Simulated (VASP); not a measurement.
Calculation: PBEsol GGA, VASP's PBE PAW potentials (set 64) (plane waves; VASP).

The input files of a VASP run:

### INCAR
```
SYSTEM  =  MgSe
PREC  =  Accurate; ENCUT  =  300; LREAL  =  F
LASPH  =  T
EDIFF  =  1E-6; NELM  =  100; ALGO  =  Normal
LMAXMIX  =  4
ISMEAR  =  -1; SIGMA  =  0.05
GGA  =  PS
ISIF  =  2
LWAVE  =  F; LCHARG  =  F
```

### POSCAR
```
MgSe
1
    0.0000000000     2.7300000000     2.7300000000
    2.7300000000     0.0000000000     2.7300000000
    2.7300000000     2.7300000000     0.0000000000
Mg Se
1 1
Direct
  0.0000000000   0.0000000000   0.0000000000
  0.5000000000   0.5000000000   0.5000000000
```

### KPOINTS
```
K-points
0
Gamma
6 6 6
```

POTCAR, in this order: Mg Se (PBE.64 set). Program: vasp_std.

The run wrote:

OUTCAR:
```
 ion  position               nearest neighbor table
   1  0.000  0.000  0.000-   2 2.73   2 2.73   2 2.73   2 2.73   2 2.73   2 2.73
   2  0.500  0.500  0.500-   1 2.73   1 2.73   1 2.73   1 2.73   1 2.73   1 2.73
  LATTYP: Found a face centered cubic cell.
 ALAT       =     5.4600000000
 Subroutine PRICEL returns:
 Original cell was already a primitive cell.
 Subroutine GETGRP returns: Found 48 space group operations
The static configuration has the point symmetry O_h .
The dynamic configuration has the point symmetry O_h .
 Subroutine INISYM returns: Found 48 space group operations
 Subroutine IBZKPT returns following result:
 Found     16 irreducible k-points:

 Following reciprocal coordinates:
            Coordinates               Weight
  0.000000  0.000000  0.000000      1.000000
  0.166667  0.000000  0.000000      8.000000
  0.333333  0.000000  0.000000      8.000000
  0.500000  0.000000  0.000000      4.000000
  0.166667  0.166667  0.000000      6.000000
  0.333333  0.166667  0.000000     24.000000
  0.500000  0.166667  0.000000     24.000000
 -0.333333  0.166667  0.000000     24.000000
 -0.166667  0.166667  0.000000     12.000000
  0.333333  0.333333  0.000000      6.000000
  0.500000  0.333333  0.000000     24.000000
 -0.333333  0.333333  0.000000     12.000000
  0.500000  0.500000  0.000000      3.000000
  0.500000  0.333333  0.166667     24.000000
 -0.333333  0.333333  0.166667     24.000000
 -0.333333  0.500000  0.166667     12.000000
   k-points           NKPTS =     16   k-points in BZ     NKDIM =     16   number of bands    NBANDS=      8
   number of dos      NEDOS =    301   number of ions     NIONS =      2
   total plane-waves  NPLWV =  13824
   dimension x,y,z NGX =    24 NGY =   24 NGZ =   24
   dimension x,y,z NGXF=    48 NGYF=   48 NGZF=   48
   ions per type =               1   1
   PREC   = accura    normal or accurate (medium, high low for compatibility)
   ISTART =      0    job   : 0-new  1-cont  2-samecut
   ICHARG =      2    charge: 1-file 2-atom 10-const
   ISPIN  =      1    spin polarized calculation?
   LNONCOLLINEAR =      F non collinear calculations
   LSORBIT =      F    spin-orbit coupling
   INIWAV =      1    electr: 0-lowe 1-rand  2-diag
   ENCUT  =  300.0 eV  22.05 Ry    4.70 a.u.   5.45  5.45  5.45*2*pi/ulx,y,z
   NELM   =    100;   NELMIN=  2; NELMDL= -5     # of ELM steps
   EDIFF  = 0.1E-05   stopping-criterion for ELM
   LREAL  =      F    real-space projection
   NLSPLINE    = F    spline interpolate recip. space projectors
   LMAXMIX     =    4 max onsite mixed and CHGCAR
   VOSKOWN=      0    Vosko Wilk Nusair interpolation
   EDIFFG = 0.1E-04   stopping-criterion for IOM
   NSW    =      0    number of steps for IOM
   NBLOCK =      1;   KBLOCK =      1    inner block; outer block
   IBRION =     -1    ionic relax: 0-MD 1-quasi-New 2-CG
   NFREE  =      0    steps in history (QN), initial steepest desc. (CG)
   ISIF   =      2    stress and relaxation
   ISYM   =      2    0-nonsym 1-usesym 2-fastsym
   TEIN   =    0.0    initial temperature
   TEBEG  =    0.0;   TEEND  =   0.0 temperature during run
   SMASS  =  -3.00    Nose mass-parameter (am)
   PSTRESS=    0.0 pullay stress
   NELECT =       8.0000    total number of electrons
   EFERMI =   0.00;   METHOD = LEGACY
   ISMEAR =    -1;   SIGMA  =   0.05  broadening in eV -4-tet -1-fermi 0-gaus
   IALGO  =     38    algorithm
   LDIAG  =      T    sub-space diagonalisation (order eigenvalues)
   IMIX   =      4    mixing-type and parameters
     AMIX     =   0.40;   BMIX     =  1.00
     AMIX_MAG =   1.60;   BMIX_MAG =  1.00
     AMIN     =   0.10
   GGA     = PS    functional components
   VOSKOWN =     0    Vosko Wilk Nusair interpolation
   LHFCALC =     F    Hartree Fock is set to
...
```

File OSZICAR:
```
       N       E                     dE             d eps       ncg     rms          rms(c)
DAV:   1     0.134943211687E+02    0.13494E+02   -0.25887E+03   264   0.491E+02
DAV:   2    -0.792880734282E+01   -0.21423E+02   -0.20174E+02   368   0.810E+01
DAV:   3    -0.840102287899E+01   -0.47222E+00   -0.47222E+00   328   0.169E+01
DAV:   4    -0.840214306689E+01   -0.11202E-02   -0.11202E-02   424   0.939E-01
DAV:   5    -0.840214372274E+01   -0.65585E-06   -0.65584E-06   320   0.146E-02    0.293E+00
DAV:   6    -0.814730705254E+01    0.25484E+00   -0.52378E-01   272   0.333E+00    0.185E+00
DAV:   7    -0.810081057127E+01    0.46496E-01   -0.21397E-01   344   0.223E+00    0.893E-01
DAV:   8    -0.809846956255E+01    0.23410E-02   -0.71936E-03   280   0.576E-01    0.208E-01
DAV:   9    -0.809843667756E+01    0.32885E-04   -0.11217E-04   320   0.727E-02    0.127E-01
DAV:  10    -0.809843526603E+01    0.14115E-05   -0.10234E-04   328   0.506E-02    0.203E-02
DAV:  11    -0.809843357863E+01    0.16874E-05   -0.67879E-06   288   0.139E-02    0.661E-03
DAV:  12    -0.809843354069E+01    0.37947E-07   -0.37067E-07   144   0.392E-03
   1 F= -.80984335E+01 E0= -.80984335E+01  d E =-.146715E-08
```

File OUTCAR:
```
------------------------ aborting loop because EDIFF is reached ----------------------------------------
  FORCE on cell =-STRESS in cart. coord.  units (eV):
  Direction    XX          YY          ZZ          XY          YZ          ZX
  --------------------------------------------------------------------------------------
  Total       -0.0990559     -0.0990559     -0.0990559      0.0000000     -0.0000000     -0.0000000
  in kB       -3.9000741     -3.9000741     -3.9000741      0.0000000     -0.0000000     -0.0000000
  external PRESSURE =      -3.9000741 kB  Pullay stress =       0.0000000 kB
  volume of cell :       40.69
      direct lattice vectors                 reciprocal lattice vectors
     0.000000000  2.730000000  2.730000000    -0.183150183  0.183150183  0.183150183
     2.730000000  0.000000000  2.730000000     0.183150183 -0.183150183  0.183150183
     2.730000000  2.730000000  0.000000000     0.183150183  0.183150183 -0.183150183
 POSITION                                       TOTAL-FORCE (eV/Angst)
 -----------------------------------------------------------------------------------
      0.00000      0.00000      0.00000        -0.000000     -0.000000      0.000000
      2.73000      2.73000      2.73000         0.000000      0.000000      0.000000
 -----------------------------------------------------------------------------------
    total drift:                               -0.000000     -0.000000      0.000000
  FREE ENERGIE OF THE ION-ELECTRON SYSTEM (eV)
  ---------------------------------------------------
  free  energy   TOTEN  =        -8.0984335407 eV

  energy  without entropy=       -8.0984335392  energy(sigma->0) =       -8.09843354
```
(Selected blocks of OUTCAR.)

The structure is a typed MgSe crystal. The cell was not relaxed at this level. The run is one of a series of settings (KPOINTS 6×6×6 Γ-centred mesh against the base run), some of them coarse on purpose.
